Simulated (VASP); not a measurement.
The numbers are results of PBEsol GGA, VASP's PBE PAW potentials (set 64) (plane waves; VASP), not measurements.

The input files of a VASP run:

**POSCAR**
```
Nb3Sn
1
    5.4193370000     0.0000000000     0.0000000000
    0.0000000000     5.4193370000     0.0000000000
    0.0000000000     0.0000000000     5.4193370000
Nb Sn
6 2
Direct
  0.2500000000   0.0000000000   0.5000000000
  0.7500000000   0.0000000000   0.5000000000
  0.5000000000   0.7500000000   0.0000000000
  0.5000000000   0.2500000000   0.0000000000
  0.0000000000   0.5000000000   0.7500000000
  0.0000000000   0.5000000000   0.2500000000
  0.0000000000   0.0000000000   0.0000000000
  0.5000000000   0.5000000000   0.5000000000
```

### INCAR
```
# general
SYSTEM   =  Nb3Sn
PREC     =  Accurate
ENCUT    =  240
LREAL    =  .FALSE.   # projection in real space or not
LASPH    =  .TRUE.   # aspherical one-centre terms

# electronic loop
EDIFF    =  1E-04   # SCF stop (eV)
NELM     =  100   # most electronic steps
ALGO     =  Normal   # blocked Davidson
LMAXMIX  =  4   # l cut-off of mixed one-centre charges

# smearing
ISMEAR   =  -1   # Fermi-Dirac
SIGMA    =  0.05

# functional
GGA      =  PS   # PBEsol

# ions
ISIF     =  2   # forces and stress, cell fixed

# output
LWAVE    =  .FALSE.
LCHARG   =  .FALSE.
```

### KPOINTS
```
Automatic mesh
0
Gamma
2 2 2
0 0 0
```

POTCAR, in this order: Nb_sv Sn_d (PBE.64 set). Program: vasp_std.

What will the output report for the number of irreducible k-points (NKPTS), largest plane-wave count, number of space-group operations, FFT grid (NGX, NGY, NGZ)?

The number of irreducible k-points (NKPTS) comes out as 4 and the largest plane-wave count is 1376. The number of space-group operations is 48 and the FFT grid (NGX, NGY, NGZ) is 28 × 28 × 28.

The structure is a computed database's Nb3Sn entry (A15 type) with its cell rescaled, so the lattice constant here isn't the equilibrium one; how it stands against other phases isn't given here. The cell was not relaxed at this level. The k-mesh is coarse (spacing up to 0.58 per Å, 2π included), so energies from this run may not be converged in it; the counts above simply follow from the input. The run is one of a series of settings (EDIFF = 1E-04, ENCUT = 240, KPOINTS 2×2×2 Γ-centred mesh against the base run), some of them coarse on purpose.
